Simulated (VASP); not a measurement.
```yaml
crystal:
  lattice:
    - [1.75667, -3.04265, 0.00000]
    - [1.75667, 3.04265, 0.00000]
    - [0.00000, 0.00000, 5.48442]
  atoms:
    - { symbol: Lu, position: [0.33333, 0.66667, 0.25000] }
    - { symbol: Lu, position: [0.66667, 0.33333, 0.75000] }
```

Calculation: PBE GGA, VASP's PBE PAW potentials (set 64) (plane waves; VASP). Run with 480 eV cut-off, 12×12×6 Γ-centred mesh, first-order Methfessel-Paxton smearing of 0.10 eV, potentials Lu_3.

Each row applies one change to this cell, which was relaxed at other settings and keeps the small stress of the first row; at a fixed cut-off the stress holds a Pulay part, so it need not integrate to ΔE exactly. Stress is in GPa, positive when the cell is compressed.

```
change                                    ΔE (meV/atom)    σxx    σyy    σzz  largest shear component, with its sign (GPa)  largest force (eV/Å)
----------------------------------------  -------------  -----  -----  -----  --------------------------------------------  --------------------
none                                                0.0   0.13   0.13  -0.07                                          0.00                 0.000
isotropic strain of +1.0 %                          3.5  -1.26  -1.26  -1.33                                          0.00                 0.000
atom 1 (Lu) moved by 0.100 Å along y                4.0   0.45  -0.25   0.02                                          0.00                 0.153
isotropic strain of +4.0 %                         55.4  -4.50  -4.50  -4.42                                          0.00                 0.000
uniaxial strain of -3.0 % along z                   7.4   0.87   0.87   2.94                                          0.00                 0.000
atom 2 (Lu) moved by 0.050 Å along y                1.1  -0.07   0.31  -0.05                                          0.00                 0.087
biaxial strain of +0.5 % in the xy plane            0.4  -0.47  -0.47  -0.30                                          0.00                 0.000
isotropic strain of -1.5 %                          9.5   2.54   2.54   2.12                                          0.00                 0.000
biaxial strain of -2.0 % in the xy plane           10.2   2.84   2.84   0.92                                          0.00                 0.000
```

Failed runs are left out, and for metals the shear rows, which the mesh's noise covers.

The compound is Lu in the hcp structure.
